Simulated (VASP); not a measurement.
Computed with PBE GGA + U (Dudarev), VASP's PBE PAW potentials (set 64) (plane waves; VASP).

The input files of a VASP run:

INCAR:
```
SYSTEM = V2O3
PREC = Accurate; ENCUT = 700; LREAL = .FALSE.
LASPH = .TRUE.
EDIFF = 1E-6; NELM = 100; ALGO = Normal
LMAXMIX = 4
ISMEAR = -1; SIGMA = 0.1
GGA = PE
MAGMOM = 4*2.0 6*0.0
ISPIN = 2
LDAUL = 2 -1
LDAUU = 3.25 0
LDAUJ = 0 0
LDAU = .TRUE.; LDAUTYPE = 2
ISIF = 2
LWAVE = .FALSE.; LCHARG = .FALSE.; LORBIT = 11
```

POSCAR:
```
V2O3
1.0
  2.4732370000   1.4279240000   4.5005950000
 -2.4732370000   1.4279240000   4.5005950000
  0.0000000000  -2.8558480000   4.5005950000
V O
4 6
Cart
  0.0000000000  -0.0000000000   4.7547886056
  0.0000000000  -0.0000000000   1.9961038944
  0.0000000000  -0.0000000000   8.7469963944
  0.0000000000   0.0000000000  11.5056811056
 -0.9591213086   1.4279240000   7.8760412500
 -0.7570578457  -1.5445853908   7.8760412500
  1.7161791543   0.1166613908   7.8760412500
  0.9591213086  -1.4279240000   5.6257437500
  0.7570578457   1.5445853908   5.6257437500
 -1.7161791543  -0.1166613908   5.6257437500
```

KPOINTS:
```
Automatic mesh
0
gamma
6 6 6
```

POTCAR, in this order: V_sv O (PBE.64 set). Program: vasp_std.

The resulting files:

**OSZICAR**
```
       N       E                     dE             d eps       ncg     rms          rms(c)
DAV:   1     0.153496282741E+04    0.15350E+04   -0.59212E+04  7176   0.220E+03
DAV:   2     0.867635227989E+02   -0.14482E+04   -0.13824E+04  7448   0.638E+02
DAV:   3    -0.889764141345E+02   -0.17574E+03   -0.17214E+03  8200   0.211E+02
DAV:   4    -0.954223805711E+02   -0.64460E+01   -0.61349E+01  9136   0.375E+01
DAV:   5    -0.955463172152E+02   -0.12394E+00   -0.12207E+00  8488   0.519E+00    0.546E+01
DAV:   6    -0.778648845600E+02    0.17681E+02   -0.16026E+02  8752   0.717E+01    0.224E+01
DAV:   7    -0.780044111807E+02   -0.13953E+00   -0.20315E+01  8912   0.299E+01    0.184E+01
DAV:   8    -0.786265938391E+02   -0.62218E+00   -0.17789E+00  8760   0.813E+00    0.795E+00
DAV:   9    -0.788523881999E+02   -0.22579E+00   -0.71463E-01  8400   0.515E+00    0.233E+00
DAV:  10    -0.789054811555E+02   -0.53093E-01   -0.92476E-02  8456   0.225E+00    0.131E+00
DAV:  11    -0.789328135384E+02   -0.27332E-01   -0.17079E-02  8208   0.780E-01    0.536E-01
DAV:  12    -0.789412296486E+02   -0.84161E-02   -0.92034E-03  8800   0.505E-01    0.264E-01
DAV:  13    -0.789418437267E+02   -0.61408E-03   -0.85345E-04  8280   0.195E-01    0.906E-02
DAV:  14    -0.789418817819E+02   -0.38055E-04   -0.71115E-05  8496   0.511E-02    0.453E-02
DAV:  15    -0.789418924969E+02   -0.10715E-04   -0.26314E-05  8064   0.246E-02    0.192E-02
DAV:  16    -0.789418986990E+02   -0.62021E-05   -0.57398E-06  7312   0.178E-02    0.948E-03
DAV:  17    -0.789418995586E+02   -0.85959E-06   -0.14563E-06  5496   0.841E-03
   1 F= -.78941900E+02 E0= -.78937043E+02  d E =-.971361E-02  mag=     8.0000
```

OUTCAR:
```
------------------------ aborting loop because EDIFF is reached ----------------------------------------
  FORCE on cell =-STRESS in cart. coord.  units (eV):
  Direction    XX          YY          ZZ          XY          YZ          ZX
  --------------------------------------------------------------------------------------
  Total       18.3191542     18.3191529     17.2693615      0.0000000      0.0000000      0.0000000
  in kB      307.7683725    307.7683520    290.1314789      0.0000000      0.0000000      0.0000000
  external PRESSURE =     301.8894011 kB  Pullay stress =       0.0000000 kB
  volume of cell :       95.37
      direct lattice vectors                 reciprocal lattice vectors
     2.473237000  1.427924000  4.500595000     0.202164208  0.116719564  0.074064281
    -2.473237000  1.427924000  4.500595000    -0.202164208  0.116719564  0.074064281
     0.000000000 -2.855848000  4.500595000     0.000000000 -0.233439128  0.074064281
  FREE ENERGIE OF THE ION-ELECTRON SYSTEM (eV)
  ---------------------------------------------------
  free  energy   TOTEN  =       -78.9418995586 eV

  energy  without entropy=      -78.9321859468  energy(sigma->0) =      -78.93704275

 total charge

# of ion       s       p       d       tot
------------------------------------------
    1        2.251   6.279   2.996  11.526
    2        2.251   6.279   2.996  11.526
    3        2.251   6.279   2.996  11.526
    4        2.251   6.279   2.996  11.526
    5        1.557   3.572   0.000   5.129
    6        1.557   3.572   0.000   5.129
    7        1.557   3.572   0.000   5.129
    8        1.557   3.572   0.000   5.129
    9        1.557   3.572   0.000   5.129
   10        1.557   3.572   0.000   5.129
--------------------------------------------------
tot         18.346  46.551  11.983  76.880

 magnetization (x)

# of ion       s       p       d       tot
------------------------------------------
    1        0.019   0.019   1.882   1.920
    2        0.019   0.019   1.882   1.920
    3        0.019   0.019   1.882   1.920
    4        0.019   0.019   1.882   1.920
    5       -0.003  -0.014   0.000  -0.016
    6       -0.003  -0.014   0.000  -0.016
    7       -0.003  -0.014   0.000  -0.016
    8       -0.003  -0.014   0.000  -0.016
    9       -0.003  -0.014   0.000  -0.016
   10       -0.003  -0.014   0.000  -0.016
--------------------------------------------------
tot          0.060  -0.005   7.527   7.582
```
(Selected blocks of OUTCAR.)

OUTCAR:
```
 val. band max:        8.5084339992   @ k =   0.0000   0.0000   0.0000

 cond. band min:       8.7079275647   @ k =   0.1667   0.1667   0.1667


 Fermi energy:         8.5521247244

 spin component 1

 k-point     1 :       0.0000    0.0000    0.0000
  band No.  band energies     occupation
      1     -57.2223      1.00000
      2     -57.1873      1.00000
      3     -57.1787      1.00000
      4     -57.1532      1.00000
      5     -31.4449      1.00000
      6     -31.3487      1.00000
      7     -31.1654      1.00000
      8     -31.1578      1.00000
      9     -31.1003      1.00000
     10     -31.1003      1.00000
     11     -31.0537      1.00000
     12     -31.0537      1.00000
     13     -30.9209      1.00000
     14     -30.9209      1.00000
     15     -30.8798      1.00000
     16     -30.8798      1.00000
     17     -12.2622      1.00000
     18     -10.7033      1.00000
     19     -10.7033      1.00000
     20     -10.4680      1.00000
     21     -10.3981      1.00000
     22     -10.3981      1.00000
     23       0.5876      1.00000
     24       0.9154      1.00000
     25       0.9154      1.00000
     26       1.5894      1.00000
     27       1.5894      1.00000
     28       1.6768      1.00000
     29       2.4316      1.00000
     30       2.4316      1.00000
     31       2.6479      1.00000
     32       3.0505      1.00000
     33       3.0505      1.00000
     34       3.3891      1.00000
     35       4.2452      1.00000
     36       4.2452      1.00000
     37       4.3271      1.00000
     38       5.1151      1.00000
     39       5.1151      1.00000
     40       5.2901      1.00000
     41       6.6702      1.00000
     42       6.6702      1.00000
     43       6.8287      1.00000
     44       6.8287      1.00000
     45       7.2060      1.00000
     46       7.2060      1.00000
     47       8.4158      0.79626
     48       8.4158      0.79626
     49       8.5084      0.60752
...
```

The moments were started parallel, and other spin orders were not tried in this run.

The structure was generated: V2O3 was put into an ordered model structure, which need not be its known phase. The cell was not relaxed at this level. The run is one of a series of settings (ENCUT = 700 against the base run), some of them coarse on purpose. A gapless solution with U can be a metastable orbital state.
